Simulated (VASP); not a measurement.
# B2P3 in VASP: notebook

B2P3 is run at these levels: PBE; tasks: single point.

Everything below comes from runs of VASP 6.6.1. Logs are shortened: lines on timing, memory, paths and dates and some standing lists are left out, and cuts for length are marked.

**1. The cell of the first run**

The cell holds a disordered packing, 25 atoms: a = 7.015 Å, b = 7.223 Å, c = 7.246 Å, α = 89.15°, β = 90.07°, γ = 88.87°.

**2. Single point, PBE**

Input file INCAR:

```
SYSTEM = B2P3
ALGO = Normal
EDIFF = 1E-6
ENCUT = 520
GGA = PE
ISIF = 2
ISMEAR = -1
ISYM = 0
LASPH = .True.
LCHARG = .True.
LELF = .True.
LREAL = Auto
LVHAR = .True.
LWAVE = .False.
NBANDS = 70
NELM = 80
PREC = Accurate
SIGMA = 0.2482
```

Input file KPOINTS:

```
Automatic mesh
0
Gamma
  1 1 1
  0.25 0.25 0.25
```

Input file POSCAR:

```
B2P3
1.0
    7.0141520000      0.0701380000     -0.0048670000
    0.0701380000      7.2226980000      0.0539610000
   -0.0048670000      0.0539610000      7.2453270000
P B
15 10
Direct
    0.2688851823      0.8220492670      0.7726382900
    0.6923066882      0.0408247773      0.7244112669
    0.5725778109      0.4746349620      0.2602721670
    0.2510051739      1.1398026253     -0.1491844671
    0.5195228259      0.0457761510      0.4681972795
    0.8995989265      0.8695199847      0.1123899832
    0.9205795574      0.3343216491      0.8951295270
    0.5911206597      0.7675663839      0.5867532735
    0.1594027669      0.7507703464      0.3936237101
    0.9670452666      0.1570335504      0.4878795563
    0.4899256680      0.9692516352      0.1615934906
    0.2406377776      0.3242956003      0.3222505857
    0.8935421178      0.6891526315      0.5711978913
    0.4774252469      0.4054915183      0.9641698575
    0.1563479072      0.5087137318      0.8555886082
    0.6645946494      0.9602127017      0.9696503063
    0.7102230664      0.4861996556      0.8263022271
    0.7327255891      0.3383239152      0.4207970018
    0.4649421558      0.7971604197     -0.0145490604
    0.0904494519      0.0037945003      0.3154598077
    0.9432925884      0.6125685315      0.0981975271
    1.0513330209      0.4049901095      0.1709076991
    0.6869443355      0.6597156263      0.9930387467
    0.2187901218      0.0906772814      0.1317225316
    0.8355591208      0.3900360657      0.6262642018
```

Potentials or basis: VASP PAW PBE potentials, release 64 (P, B).

Command:

```console
cat potpaw_PBE.64/P/POTCAR potpaw_PBE.64/B/POTCAR > POTCAR
mpirun -np 1 vasp_std > vasp.out
```

OUTCAR:

```text
SYSTEM = B2P3
   EDIFF = 1E-6
   ENCUT = 520
   GGA = PE
   ISIF = 2
   ISMEAR = -1
   ISYM = 0
   LASPH = .True.
   LREAL = Auto
   NELM = 80
   PREC = Accurate

 ion  position               nearest neighbor table
   1  0.269  0.822  0.773-  19 2.07   4 2.37  15 2.48   8 2.66   9 2.91
   2  0.692  0.041  0.724-  16 1.87   5 2.22   8 2.35  10 2.72
   3  0.573  0.475  0.260-  18 1.87  14 2.31  23 2.48  12 2.62
   4  0.251  0.140  0.851-  24 2.07   1 2.37  14 2.65   7 2.71  15 2.73
   5  0.520  0.046  0.468-   2 2.22   8 2.22  11 2.31
   6  0.900  0.870  0.112-  21 1.88  16 2.04  20 2.23  23 2.32   9 2.84
   7  0.921  0.334  0.895-  17 1.88  25 2.07  15 2.12  22 2.27  21 2.52   4 2.71
   8  0.591  0.768  0.587-  13 2.19   5 2.22   2 2.35   1 2.66
   9  0.159  0.751  0.394-  20 1.96  13 2.31   6 2.84   1 2.91
  10  0.967  0.157  0.488-  20 1.88  18 2.13  25 2.16  12 2.58   2 2.72
  11  0.490  0.969  0.162-  19 1.81  16 1.86  24 2.09   5 2.31
  12  0.241  0.324  0.322-  22 1.80  24 2.20  20 2.56  10 2.58   3 2.62
  13  0.894  0.689  0.571-   8 2.19  25 2.24   9 2.31
  14  0.477  0.405  0.964-  17 2.01   3 2.31  23 2.39  15 2.48   4 2.65
  15  0.156  0.509  0.856-   7 2.12  21 2.43   1 2.48  14 2.48  22 2.51   4 2.73
  16  0.665  0.960  0.970-  19 1.85  11 1.86   2 1.87   6 2.04
  17  0.710  0.486  0.826-  23 1.76  25 1.83   7 1.88  14 2.01
  18  0.733  0.338  0.421-  25 1.70   3 1.87  10 2.13
  19  0.465  0.797  0.985-  11 1.81  23 1.83  16 1.85   1 2.07
  20  0.090  0.004  0.315-  24 1.73  10 1.88   9 1.96   6 2.23  12 2.56
  21  0.943  0.613  0.098-  22 1.74   6 1.88  23 1.97  15 2.43   7 2.52
  22  0.051  0.405  0.171-  21 1.74  12 1.80   7 2.27  15 2.51
  23  0.687  0.660  0.993-  17 1.76  19 1.83  21 1.97   6 2.32  14 2.39   3 2.48
  24  0.219  0.091  0.132-  20 1.73   4 2.07  11 2.09  12 2.20
  25  0.836  0.390  0.626-  18 1.70  17 1.83   7 2.07  10 2.16  13 2.24

IMPORTANT INFORMATION: All symmetrisations will be switched off!
NOSYMM: (Re-)initialisation of all symmetry stuff for point group C_1.

----------------------------------------------------------------------------------------

                                     Primitive cell

  volume of cell :     367.0000

  direct lattice vectors                    reciprocal lattice vectors
     7.014152000  0.070138000 -0.004867000     0.142582836 -0.001385383  0.000106097
     0.070138000  7.222698000  0.053961000    -0.001385383  0.138473583 -0.001032240
    -0.004867000  0.053961000  7.245327000     0.000106097 -0.001032240  0.138027755

  length of vectors
     7.014504352  7.223240099  7.245529574     0.142589606  0.138484360  0.138031655

  position of ions in fractional coordinates (direct lattice)
     0.268885182  0.822049267  0.772638290
     0.692306688  0.040824777  0.724411267
     0.572577811  0.474634962  0.260272167
     0.251005174  0.139802625  0.850815533
     0.519522826  0.045776151  0.468197280
[... 108 lines left out ...]
   NUPDOWN=      -1.0000    fix difference up-down
   EMIN   =  10.00;   EMAX   =-10.00  energy-range for DOS
   EFERMI =   0.00;   METHOD = LEGACY
   ISMEAR =    -1;   SIGMA  =   0.25  broadening in eV -4-tet -1-fermi 0-gaus
   EFERMI_NEDOS =   21; number of points for ismear=-14 and -15
   IALGO  =     38    algorithm
   IMIX   =      4    mixing-type and parameters
     AMIX     =   0.40;   BMIX     =  1.00
     AMIX_MAG =   1.60;   BMIX_MAG =  1.00
  volume/ion in A,a.u.               =      14.68        99.07
  Fermi-wavevector in a.u.,A,eV,Ry     =   1.078738  2.038519 15.832764  1.163675
  Thomas-Fermi vector in A             =   2.214684
   LORBIT       =      0    0 simple, 1 ext, 2 COOP (PROOUT), +10 PAW based schemes
   GGA     = PE    functional components
   LHFCALC =     F    Hartree Fock is set to
   AEXX    =    0.0000 exact exchange contribution
   IVDW    =     0    specifies the selected vdW correction
   LEPSILON=     F    determine dielectric tensor
   LRPA    =     F    only Hartree local field effects (RPA)
 non-spin polarized calculation
  energy-cutoff  :      520.00
  volume of cell :      367.00
 maximum number of plane-waves:      9885
 NGX is ok and might be reduce to    54
   NGX = 27   NGY = 27   NGZ = 27

 number of electron     105.0000001 magnetization

 Free energy of the ion-electron system (eV)
  ---------------------------------------------------
  ext. energy  EPLUGINS =         0.00000000
  ---------------------------------------------------
  free energy    TOTEN  =      -130.78998060 eV

  energy without entropy =     -128.64949340  energy(sigma->0) =     -129.71973700

 E-fermi :   5.9904     XC(G=0): -10.1950

 val. band max:        5.9519534235   @ k =   0.2500   0.2500   0.2500
 cond. band min:       6.1234721477   @ k =   0.2500   0.2500   0.2500
 fundamental gap:      0.1715187242
 Fermi energy:         5.9904146598

 k-point     1 :       0.2500    0.2500    0.2500
  band No.  band energies     occupation
      1      -9.0026      2.00000
      2      -8.4689      2.00000
      3      -7.7989      2.00000
      4      -7.4551      2.00000
      5      -7.1395      2.00000
      6      -6.5378      2.00000
[... 56 lines left out ...]
     63       8.1595      0.00032
     64       8.3192      0.00017
 [bands above 64 left out]

------------------------ aborting loop because EDIFF is reached ----------------------------------------

  FORCE on cell =-STRESS in cart. coord.  units (eV):
  Direction    XX          YY          ZZ          XY          YZ          ZX
  --------------------------------------------------------------------------------------
  -------------------------------------------------------------------------------------
  Total      -11.1555360     -2.9849079     -0.9219176     -8.2079788     -4.2794909     -7.8355003
  in kB      -48.7006761    -13.0309321     -4.0247289    -35.8328025    -18.6825715    -34.2067082
  external PRESSURE =     -21.9187790 kB  Pullay stress =       0.0000000 kB

 VOLUME and BASIS-vectors are now :
 -----------------------------------------------------------------------------
  energy-cutoff  :      520.00
  volume of cell :      367.00
      direct lattice vectors                 reciprocal lattice vectors
     7.014152000  0.070138000 -0.004867000     0.142582836 -0.001385383  0.000106097
     0.070138000  7.222698000  0.053961000    -0.001385383  0.138473583 -0.001032240
    -0.004867000  0.053961000  7.245327000     0.000106097 -0.001032240  0.138027755

 POSITION                                       TOTAL-FORCE (eV/Angst)
 -----------------------------------------------------------------------------------
      1.93990      5.99797      5.64107         1.344168      0.261699      1.209497
      4.85528      0.38251      5.24743         0.568369     -0.057936     -0.041750
      4.04817      3.48235      1.90858        -0.639361      0.390442     -0.372911
      1.76625      1.07327      6.17076        -0.336504     -0.339348      1.379512
      3.64494      0.39233      3.39218        -0.080004      0.733427     -0.640872
      6.37036      6.34944      0.85684         0.194657      0.430276     -0.621829
[... 17 lines left out ...]
      1.54035      0.67739      0.95820         1.430450      0.599345     -0.089556
      5.88505      2.90951      4.55447        -0.540074      2.386382     -0.235929
 -----------------------------------------------------------------------------------
    total drift:                               -0.003718     -0.002522      0.001390

  FREE ENERGIE OF THE ION-ELECTRON SYSTEM (eV)
  ---------------------------------------------------
  free  energy   TOTEN  =      -130.7899806002 eV

  energy  without entropy=     -128.6494933961  energy(sigma->0) =     -129.71973700
```

Wall time 84 s (1 thread of Intel Xeon 8259CL, shared host); peak memory 0.38 GiB.

What came out:

```yaml
Free_energy: -130.7900 eV
Pressure: -2.2 GPa
Largest_force: 3.245 eV/Å
Band_gap_on_the_k_mesh: zero (an odd number of electrons rules out a gap without spin polarisation)
```

Forces on the atoms (eV/Å):
```
P    1.344  0.262  1.209
P    0.568 -0.058 -0.042
P   -0.639  0.390 -0.373
P   -0.337 -0.339  1.380
P   -0.080  0.733 -0.641
P    0.195  0.430 -0.622
P   -0.106 -2.088  0.491
P   -0.493  0.474  0.149
P   -1.004 -0.267  1.237
P   -1.225  1.157  0.393
P   -2.208  1.723  1.429
P    0.425 -1.241  0.227
P    1.520 -2.072 -0.316
P    0.928 -0.075 -0.301
P    1.281  1.403 -0.187
B    0.951 -1.446  0.202
B   -1.182  0.705  0.798
B    0.916 -1.673 -0.018
B    1.030 -1.765 -1.408
B   -0.063 -1.060 -1.669
B   -0.020 -0.489 -0.102
B   -1.938  2.206 -1.382
B   -0.757  0.103 -0.130
B    1.430  0.599 -0.090
B   -0.540  2.386 -0.236
```

Stress tensor (GPa, compression positive):
```
-4.87 -3.58 -3.42
-3.58 -1.30 -1.87
-3.42 -1.87 -0.40
```

Caveat: the k points lie up to 0.90 Å⁻¹ apart, too coarse for converged energies and pressures of a metal; the atoms stand as in a frame of molecular dynamics.

**3. Single point, PBE**

Input file INCAR:

```
SYSTEM = B2P3
ALGO = Normal
EDIFF = 1E-6
ENCUT = 520
GGA = PE
ISIF = 2
ISMEAR = -1
ISYM = 0
LASPH = .TRUE.
LCHARG = .FALSE.
LREAL = Auto
LWAVE = .FALSE.
NBANDS = 70
NELM = 60
PREC = Accurate
SIGMA = 0.1379
```

KPOINTS is that of step 2.

Input file POSCAR:

```
B2P3
1.0
    7.0141520000      0.0701380000     -0.0048670000
    0.0701380000      7.2226980000      0.0539610000
   -0.0048670000      0.0539610000      7.2453270000
P B
15 10
Direct
    0.4268968657      0.8543536977      0.7329286763
    0.6461609368      0.0238172401      0.7997782106
    0.5979678118      0.4242392210      0.1471981785
    0.1822498284      0.1285589692      0.8448463181
    0.6095645492      0.0323745277      0.4056063707
    0.8186859294      0.9055604146      0.2179464914
    0.8976392464      0.2442732605      0.8818477870
    0.6452136357      0.7031485342      0.5709770804
    0.1669613863      0.7531165470      0.3829114516
    0.9829641922      0.1773134061      0.4207237407
    0.4343964036      0.9199477114      0.1819797656
    0.2297249075      0.3481846830      0.2673920276
    0.9455117168      0.6396509577      0.6553808545
    0.4476652322      0.2650735384      0.9450814509
    0.1579243082      0.5988715964      0.8690688367
    0.6822478681      1.0923216758      1.0527031741
    0.6717312005      0.4429022127      0.8089210976
    0.6432579976      0.3057790269      0.4115677035
    0.5751601006      0.8046466169      0.9421973319
    0.0581439776     -0.0078719239      0.2737982376
    0.8730188875      0.6288821837      0.1279463123
    0.0716302860      0.5599785977      0.1940604778
    0.7031256260      0.5998439305      0.9670987844
    0.2337246084      0.1050654935      0.1428011598
    0.6577656047      0.4419702282      0.5799957945
```

Potentials or basis: VASP PAW PBE potentials, release 64 (P, B).

Command:

```console
cat potpaw_PBE.64/P/POTCAR potpaw_PBE.64/B/POTCAR > POTCAR
mpirun -np 1 vasp_std > vasp.out
```

It took 96 s on 1 thread of Intel Xeon 8259CL, shared host; peak memory 0.41 GiB.

Results (log left out):

* Free energy: -132.0590 eV
* Pressure: 3.2 GPa
* Largest force: 4.236 eV/Å
* Band gap on the k mesh: zero (an odd number of electrons rules out a gap without spin polarisation)

Forces in eV/Å, atoms in the order of the input:
```
P   -3.872 -1.546 -0.748
P    2.713  2.025 -0.849
P    0.228 -0.851  1.782
P   -0.288 -0.736  0.538
P    0.277 -0.292  0.353
P    0.243 -0.231 -1.030
P   -0.870  0.418  0.157
P    0.273  0.991 -0.643
P   -0.011  0.022 -0.221
P   -0.020  2.806  1.292
P   -0.609 -0.280 -0.124
P   -1.077 -0.551  0.733
P    0.427 -0.008 -1.276
P    0.927  0.583 -1.136
P   -0.202 -0.307  0.928
B    0.820  0.098  0.620
B    0.280 -0.994 -0.734
B    0.819 -1.023 -2.510
B   -0.415 -0.272  2.370
B    1.320 -1.476 -0.152
B   -2.187  1.305 -0.887
B    2.900 -0.495  0.531
B   -0.604  1.042  1.032
B   -0.933 -0.282 -1.155
B   -0.140  0.054  1.130
```

Stress tensor (GPa, compression positive):
```
3.92 0.04 1.55
0.04 1.06 0.39
1.55 0.39 4.66
```

Levels at points of the mesh, in eV from the Fermi level:
| k point | band 49 | band 50 | band 51 | band 52 | band 53 | band 54 | band 55 | band 56 |
| --- | --- | --- | --- | --- | --- | --- | --- | --- |
| (0.25, 0.25, 0.25) | -0.92 | -0.74 | -0.36 | -0.19 | 0.01 | 0.13 | 0.61 | 0.98 |

Caveat: the k points lie up to 0.90 Å⁻¹ apart, too coarse for converged energies and pressures of a metal; the atoms stand as in a frame of molecular dynamics.

**4. Single point, PBE**

INCAR, as its differences from that of step 3:

```diff
@@ -8,6 +8,6 @@
 ISYM = 0
-LASPH = .TRUE.
-LCHARG = .FALSE.
+LASPH = .True.
+LCHARG = .False.
 LREAL = Auto
-LWAVE = .FALSE.
+LWAVE = .False.
 NBANDS = 70
```

KPOINTS is that of step 3.

Input file POSCAR:

```
B2P3
1.0
    7.0141520000      0.0701380000     -0.0048670000
    0.0701380000      7.2226980000      0.0539610000
   -0.0048670000      0.0539610000      7.2453270000
P B
15 10
Direct
    0.3401265368      0.7539223125      0.7497086044
    0.6172608401     -0.0554402509      0.8773141392
    0.6224044759      0.3715796814      0.2357623654
    0.1171674749      0.0449723719      0.8513972523
    0.6210248499      0.0123013906      0.3937719764
    0.8970163204      0.9444579914      0.2237954037
    0.8290657106      0.2645825828      0.8529289185
    0.5886178166      0.6970974257      0.5541102187
    0.1330510712      0.7439329159      0.4689549824
    1.0814278088      0.2242405088      0.4821879077
    0.4069601031      0.9571295470      0.1699554771
    0.1720135074      0.3617925905      0.2038823782
    0.8865828969      0.6581076176      0.5971956619
    0.3494828699      0.2439218180      0.8504539088
    0.1948743491      0.4878039808      0.8234848562
    0.7319069098      1.1220297904      1.0602507439
    0.7010719874      0.4864565954      0.8604016676
    0.8031264255      0.3427121205      0.4187315117
    0.4461118493      0.7496553998      1.0138998656
    0.1258202306     -0.0172825014      0.3840275184
    0.8614011915      0.6969455081      0.0974428846
    0.0360881732      0.5561948929      0.0742407911
    0.6452288065      0.6345157739      1.0227225387
    0.2150450659      0.1302784005      0.1036049403
    0.7097415171      0.4290791522      0.6274163708
```

Command:

```console
cat potpaw_PBE.64/P/POTCAR potpaw_PBE.64/B/POTCAR > POTCAR
mpirun -np 1 vasp_std > vasp.out
```

Wall time 93 s (1 thread of Intel Xeon 8259CL, shared host); peak memory 0.4 GiB.

Results (log left out):

```
Free energy            : -133.8835 eV
Pressure               : 0.1 GPa
Largest force          : 3.591 eV/Å
Band gap on the k mesh : zero (an odd number of electrons rules out a gap without spin polarisation)
```

Forces in eV/Å, atoms in the order of the input:
```
P   -0.885  0.347  0.255
P    0.308  0.697  0.871
P   -0.223 -1.135 -2.170
P    0.244  0.671  0.685
P    0.329 -0.908 -0.226
P   -1.411 -0.101 -0.856
P    1.038 -0.852  0.544
P   -0.726  0.388 -0.866
P    2.260 -0.422  0.250
P   -0.859  1.604 -0.763
P   -0.842 -0.229  1.005
P   -0.446  0.198  1.775
P   -0.939 -1.287  1.411
P    1.228 -1.512  0.049
P   -2.513  1.960  0.540
B   -0.048  0.434  0.767
B    0.159  0.595 -1.126
B    0.855 -0.383  2.598
B   -0.230  1.209 -0.426
B   -1.038  0.741 -1.886
B   -0.560  1.215  0.777
B    2.379 -2.434 -1.147
B    0.451 -1.119  0.481
B    0.536 -0.144 -2.295
B    0.935  0.468 -0.246
```

Stress tensor (GPa, compression positive):
```
 0.49 -0.45 -0.60
-0.45 -0.65 -3.59
-0.60 -3.59  0.34
```

Levels at points of the mesh, in eV from the Fermi level:
```
           k point  band 49  band 50  band 51  band 52  band 53  band 54  band 55  band 56  band 57  band 58
(0.25, 0.25, 0.25)    -1.11    -0.93    -0.49    -0.25    -0.06     0.43     0.59     0.66     1.31     1.45
```

Caveat: the k points lie up to 0.90 Å⁻¹ apart, too coarse for converged energies and pressures of a metal; the atoms stand as in a frame of molecular dynamics.

(Part 1 of 2 ends here.)
